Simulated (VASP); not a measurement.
Computed with PBEsol GGA, VASP's PBE PAW potentials (set 64) (plane waves; VASP).

Gaps are without spin-orbit coupling.

Order these relaxed crystals by band gap, smallest first: ZnSe, F-43m (216); TePb2Se, R-3m (166); Al3GaN4, P-43m (215); BaGaSnH, P3m1 (156).

BaGaSnH, P3m1 (156) (0.27 eV), TePb2Se, R-3m (166) (0.41 eV), ZnSe, F-43m (216) (1.24 eV), Al3GaN4, P-43m (215) (3.31 eV)
